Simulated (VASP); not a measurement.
# ZrPbO3 (Pm-3m) in VASP: single point with PBEsol

Aim: the single point of ZrPbO3 with PBEsol.

All numbers are computed with VASP 6.6.1; they aren't measurements. Logs are shortened: lines on timing, memory, paths and dates and some standing lists are left out, and cuts for length are marked.

**1. The cell of the first run**

It takes space group Pm-3m (No. 221, cubic). The conventional cell has a = 4.141 Å, b = 4.141 Å, c = 4.141 Å, α = 90.00°, β = 90.00°, γ = 90.00°. Within 3.9 Å of Pb (site symmetry m-3m) lie 12 O at 2.93 Å and 8 Zr at 3.59 Å. Within 2.7 Å of Zr (site symmetry m-3m) lie 6 O at 2.07 Å. O (site symmetry 4/mmm) has 2 Zr at 2.07 Å within 2.7 Å.

**2. Single point, PBEsol**

File INCAR:

```
ALGO = Normal
EDIFF = 1E-6
ENCUT = 600
GGA = PS
GGA_COMPAT = F
ISIF = 2
ISMEAR = 0
LASPH = T
LCHARG = F
LREAL = F
LWAVE = F
NBANDS = 30
NELM = 120
PREC = Accurate
SIGMA = 0.02
```

File KPOINTS:

```
k-points
0
Gamma
  8 8 8
```

File POSCAR:

```
ZrPbO3
1.0
    4.1411442479      0.0000000000      0.0000000000
    0.0000000000      4.1411442479      0.0000000000
    0.0000000000      0.0000000000      4.1411442479
Pb Zr O
1 1 3
Direct
    0.0000000000      0.0000000000      0.0000000000
    0.5000000000      0.5000000000      0.5000000000
    0.5000000000      0.5000000000      0.0000000000
    0.0000000000      0.5000000000      0.5000000000
    0.5000000000      0.0000000000      0.5000000000
```

Potentials or basis: VASP PAW PBE potentials, release 64 (Pb_d, Zr_sv, O).

On the command line:

```
> cat potpaw_PBE.64/Pb_d/POTCAR potpaw_PBE.64/Zr_sv/POTCAR potpaw_PBE.64/O/POTCAR > POTCAR
> mpirun -np 1 vasp_std > vasp.out
```

OUTCAR:

```text
EDIFF = 1E-6
   ENCUT = 600
   GGA = PS
   ISIF = 2
   ISMEAR = 0
   LASPH = T
   LREAL = F
   NELM = 120
   PREC = Accurate

 ion  position               nearest neighbor table
   1  0.000  0.000  0.000-   3 2.93   4 2.93   5 2.93   4 2.93   5 2.93   3 2.93   4 2.93   4 2.93
                             3 2.93   5 2.93   5 2.93   3 2.93   2 3.59   2 3.59   2 3.59   2 3.59
   2  0.500  0.500  0.500-   3 2.07   4 2.07   5 2.07   3 2.07   5 2.07   4 2.07   1 3.59   1 3.59
                             1 3.59   1 3.59   1 3.59   1 3.59   1 3.59   1 3.59
   3  0.500  0.500  0.000-   2 2.07   2 2.07   1 2.93   1 2.93   1 2.93   1 2.93
   4  0.000  0.500  0.500-   2 2.07   2 2.07   1 2.93   1 2.93   1 2.93   1 2.93
   5  0.500  0.000  0.500-   2 2.07   2 2.07   1 2.93   1 2.93   1 2.93   1 2.93

  LATTYP: Found a simple cubic cell.
 ALAT       =     4.1411442479

  Lattice vectors:

 A1 = (   4.1411442479,   0.0000000000,   0.0000000000)
 A2 = (   0.0000000000,   4.1411442479,   0.0000000000)
 A3 = (   0.0000000000,   0.0000000000,   4.1411442479)

Analysis of symmetry for initial positions (statically):
=====================================================================
 Subroutine PRICEL returns:
 Original cell was already a primitive cell.

 Routine SETGRP: Setting up the symmetry group for a
 simple cubic supercell.

 Subroutine GETGRP returns: Found 48 space group operations
 (whereof 48 operations were pure point group operations)
 out of a pool of 48 trial point group operations.

The static configuration has the point symmetry O_h .

Analysis of symmetry for dynamics (positions and initial velocities):
=====================================================================
 Subroutine PRICEL returns:
 Original cell was already a primitive cell.

 Routine SETGRP: Setting up the symmetry group for a
 simple cubic supercell.

 Subroutine GETGRP returns: Found 48 space group operations
 (whereof 48 operations were pure point group operations)
 out of a pool of 48 trial point group operations.

The dynamic configuration has the point symmetry O_h .

 Subroutine INISYM returns: Found 48 space group operations
 (whereof 48 operations are pure point group operations),
 and found     1 'primitive' translations

----------------------------------------------------------------------------------------

                                     Primitive cell

  volume of cell :      71.0168

  direct lattice vectors                    reciprocal lattice vectors
     4.141144248  0.000000000  0.000000000     0.241479152  0.000000000  0.000000000
     0.000000000  4.141144248  0.000000000     0.000000000  0.241479152  0.000000000
     0.000000000  0.000000000  4.141144248     0.000000000  0.000000000  0.241479152

  length of vectors
     4.141144248  4.141144248  4.141144248     0.241479152  0.241479152  0.241479152

  position of ions in fractional coordinates (direct lattice)
     0.000000000  0.000000000  0.000000000
     0.500000000  0.500000000  0.500000000
     0.500000000  0.500000000  0.000000000
     0.000000000  0.500000000  0.500000000
     0.500000000  0.000000000  0.500000000

  ion indices of the primitive-cell ions
   primitive index   ion index
                 1           1
                 2           2
                 3           3
                 4           4
                 5           5

----------------------------------------------------------------------------------------

 KPOINTS: k-points

Automatic generation of k-mesh.
 Grid dimensions read from file:
 generate k-points for:    8    8    8

 Generating k-lattice:

  Cartesian coordinates                     Fractional coordinates (reciprocal lattice)
     0.030184894  0.000000000  0.000000000     0.125000000  0.000000000  0.000000000
     0.000000000  0.030184894  0.000000000     0.000000000  0.125000000  0.000000000
     0.000000000  0.000000000  0.030184894     0.000000000  0.000000000  0.125000000

  Length of vectors
     0.030184894  0.030184894  0.030184894

  Shift w.r.t. Gamma in fractional coordinates (k-lattice)
     0.000000000  0.000000000  0.000000000

 Subroutine IBZKPT returns following result:
 ===========================================

 Found     35 irreducible k-points:

 Following reciprocal coordinates:
            Coordinates               Weight
  0.000000  0.000000  0.000000      1.000000
  0.125000  0.000000  0.000000      6.000000
  0.250000  0.000000  0.000000      6.000000
  0.375000  0.000000  0.000000      6.000000
  0.500000  0.000000  0.000000      3.000000
  0.125000  0.125000  0.000000     12.000000
[... 16 lines left out ...]
  0.375000  0.375000  0.125000     24.000000
  0.500000  0.375000  0.125000     24.000000
 [... further k-points ...]
   k-points           NKPTS =     35   k-points in BZ     NKDIM =     35   number of bands    NBANDS=     30
   number of dos      NEDOS =    301   number of ions     NIONS =      5
   total plane-waves  NPLWV =  46656
   dimension x,y,z NGX =    36 NGY =   36 NGZ =   36
   dimension x,y,z NGXF=    72 NGYF=   72 NGZF=   72
   ions per type =               1   1   3
   NGX,Y,Z   is equivalent  to a cutoff of  14.45, 14.45, 14.45 a.u.
   NGXF,Y,Z  is equivalent  to a cutoff of  28.90, 28.90, 28.90 a.u.
 SYSTEM =  unknown system
   PREC   = accura    normal or accurate (medium, high low for compatibility)
   ISTART =      0    job   : 0-new  1-cont  2-samecut
   ICHARG =      2    charge: 1-file 2-atom 10-const
   ISPIN  =      1    spin polarized calculation?
   LNONCOLLINEAR =      F non collinear calculations
   LSORBIT =      F    spin-orbit coupling
   LASPH  =      T    aspherical Exc in radial PAW
   ENCUT  =  600.0 eV  44.10 Ry    6.64 a.u.   8.27  8.27  8.27*2*pi/ulx,y,z
   NELM   =    120;   NELMIN=  2; NELMDL= -5     # of ELM steps
   EDIFF  = 0.1E-05   stopping-criterion for ELM
   LREAL  =      F    real-space projection
   EDIFFG = 0.1E-04   stopping-criterion for IOM
   NSW    =      0    number of steps for IOM
   IBRION =     -1    ionic relax: 0-MD 1-quasi-New 2-CG
   NFREE  =      0    steps in history (QN), initial steepest desc. (CG)
   ISIF   =      2    stress and relaxation
   ISYM   =      2    0-nonsym 1-usesym 2-fastsym
   POTIM  = 0.5000    time-step for ionic-motion
   TEBEG  =    0.0;   TEEND  =   0.0 temperature during run
   PSTRESS=    0.0 pullay stress
   NELECT =      44.0000    total number of electrons
   NUPDOWN=      -1.0000    fix difference up-down
   EMIN   =  10.00;   EMAX   =-10.00  energy-range for DOS
   EFERMI =   0.00;   METHOD = LEGACY
   ISMEAR =     0;   SIGMA  =   0.02  broadening in eV -4-tet -1-fermi 0-gaus
   EFERMI_NEDOS =   21; number of points for ismear=-14 and -15
   IALGO  =     38    algorithm
   IMIX   =      4    mixing-type and parameters
     AMIX     =   0.40;   BMIX     =  1.00
     AMIX_MAG =   1.60;   BMIX_MAG =  1.00
  volume/ion in A,a.u.               =      14.20        95.85
  Fermi-wavevector in a.u.,A,eV,Ry     =   1.395636  2.637369 26.501410  1.947799
  Thomas-Fermi vector in A             =   2.519068
   LORBIT       =      0    0 simple, 1 ext, 2 COOP (PROOUT), +10 PAW based schemes
   GGA     = PS    functional components
   LHFCALC =     F    Hartree Fock is set to
   AEXX    =    0.0000 exact exchange contribution
   IVDW    =     0    specifies the selected vdW correction
   LEPSILON=     F    determine dielectric tensor
   LRPA    =     F    only Hartree local field effects (RPA)
 non-spin polarized calculation
 Gauss-broadening in eV      SIGMA  =   0.02
  energy-cutoff  :      600.00
  volume of cell :       71.02
 maximum number of plane-waves:      2392
 NGX is ok and might be reduce to    36
   NGX = 17   NGY = 17   NGZ = 17

 number of electron      43.9999992 magnetization

 Free energy of the ion-electron system (eV)
  ---------------------------------------------------
  ext. energy  EPLUGINS =         0.00000000
  ---------------------------------------------------
  free energy    TOTEN  =       -41.10188328 eV

  energy without entropy =      -41.10188328  energy(sigma->0) =      -41.10188328

 E-fermi :   5.4903     XC(G=0): -11.2803

 val. band max:        5.4034037539   @ k =   0.5000   0.5000   0.0000
 cond. band min:       7.7337584324   @ k =   0.5000   0.0000   0.0000
 fundamental gap:      2.3303546785
 Fermi energy:         5.4902707161

 k-point     1 :       0.0000    0.0000    0.0000
  band No.  band energies     occupation
      1     -41.3390      2.00000
      2     -19.5825      2.00000
      3     -19.5825      2.00000
      4     -19.5825      2.00000
      5     -11.3341      2.00000
      6     -10.9182      2.00000
[... 22 lines left out ...]
     29      13.0628      0.00000
     30      13.0628      0.00000

 k-point     2 :       0.1250    0.0000    0.0000
  band No.  band energies     occupation
      1     -41.3384      2.00000
      2     -19.6291      2.00000
      3     -19.5814      2.00000
      4     -19.5814      2.00000
      5     -11.2632      2.00000
      6     -10.8951      2.00000
[... 22 lines left out ...]
     29      13.0910      0.00000
     30      13.6353      0.00000

 k-point     3 :       0.2500    0.0000    0.0000
  band No.  band energies     occupation
      1     -41.3370      2.00000
      2     -19.7376      2.00000
      3     -19.5789      2.00000
      4     -19.5789      2.00000
      5     -11.1482      2.00000
      6     -10.8325      2.00000
[... 22 lines left out ...]
     29      13.1442      0.00000
     30      14.7040      0.00000

 k-point     4 :       0.3750    0.0000    0.0000
  band No.  band energies     occupation
      1     -41.3355      2.00000
      2     -19.8410      2.00000
      3     -19.5764      2.00000
      4     -19.5764      2.00000
      5     -11.0698      2.00000
      6     -10.7544      2.00000
[... 22 lines left out ...]
     29      13.1827      0.00000
     30      15.4879      0.00000

 k-point     5 :       0.5000    0.0000    0.0000
  band No.  band energies     occupation
      1     -41.3349      2.00000
      2     -19.8825      2.00000
      3     -19.5754      2.00000
      4     -19.5754      2.00000
      5     -11.0414      2.00000
      6     -10.7136      2.00000
[... 22 lines left out ...]
     29      13.1957      0.00000
     30      15.7499      0.00000
[... 526 lines left out ...]
     29      14.5318      0.00000
     30      16.4608      0.00000

 k-point    22 :       0.5000    0.2500    0.1250
  band No.  band energies     occupation
      1     -41.3322      2.00000
      2     -19.8752      2.00000
      3     -19.7269      2.00000
      4     -19.6171      2.00000
      5     -10.8979      2.00000
      6     -10.4364      2.00000
[... 22 lines left out ...]
     29      14.5269      0.00000
     30      16.7362      0.00000

 k-point    23 :       0.3750    0.3750    0.1250
  band No.  band energies     occupation
      1     -41.3314      2.00000
      2     -19.8311      2.00000
      3     -19.8296      2.00000
      4     -19.6155      2.00000
      5     -10.9385      2.00000
      6     -10.3164      2.00000
[... 22 lines left out ...]
     29      14.6760      0.00000
     30      17.2990      0.00000

 k-point    24 :       0.5000    0.3750    0.1250
  band No.  band energies     occupation
      1     -41.3308      2.00000
      2     -19.8713      2.00000
      3     -19.8288      2.00000
      4     -19.6143      2.00000
      5     -10.9584      2.00000
      6     -10.3114      2.00000
[... 22 lines left out ...]
     29      14.6580      0.00000
     30      17.4059      0.00000

 [... further k-points ...]

------------------------ aborting loop because EDIFF is reached ----------------------------------------

  FORCE on cell =-STRESS in cart. coord.  units (eV):
  Direction    XX          YY          ZZ          XY          YZ          ZX
  --------------------------------------------------------------------------------------
  -------------------------------------------------------------------------------------
  Total        0.0513606      0.0513606      0.0513606      0.0000000     -0.0000000      0.0000000
  in kB        1.1587237      1.1587237      1.1587237      0.0000000     -0.0000000      0.0000000
  external PRESSURE =       1.1587237 kB  Pullay stress =       0.0000000 kB

 VOLUME and BASIS-vectors are now :
 -----------------------------------------------------------------------------
  energy-cutoff  :      600.00
  volume of cell :       71.02
      direct lattice vectors                 reciprocal lattice vectors
     4.141144248  0.000000000  0.000000000     0.241479152  0.000000000  0.000000000
     0.000000000  4.141144248  0.000000000     0.000000000  0.241479152  0.000000000
     0.000000000  0.000000000  4.141144248     0.000000000  0.000000000  0.241479152

 POSITION                                       TOTAL-FORCE (eV/Angst)
 -----------------------------------------------------------------------------------
      0.00000      0.00000      0.00000         0.000000      0.000000      0.000000
      2.07057      2.07057      2.07057         0.000000      0.000000      0.000000
      2.07057      2.07057      0.00000         0.000000      0.000000      0.000000
      0.00000      2.07057      2.07057         0.000000      0.000000      0.000000
      2.07057      0.00000      2.07057         0.000000      0.000000      0.000000
 -----------------------------------------------------------------------------------
    total drift:                                0.000000      0.000000      0.000000

  FREE ENERGIE OF THE ION-ELECTRON SYSTEM (eV)
  ---------------------------------------------------
  free  energy   TOTEN  =       -41.1018832773 eV

  energy  without entropy=      -41.1018832773  energy(sigma->0) =      -41.10188328
```

It took 2 min on 1 thread of Intel Xeon 8259CL, shared host; peak memory 0.23 GiB.

What came out:

```yaml
Free_energy: -41.1019 eV
Pressure: 0.1 GPa
Band_gap_on_the_k_mesh: 2.33 eV (least direct gap 2.36 eV)
```

Caveat: the PAW data sets were made with another functional, which shifts forces and pressure a little; spin-orbit coupling is left out, which moves the levels of the heavy elements.
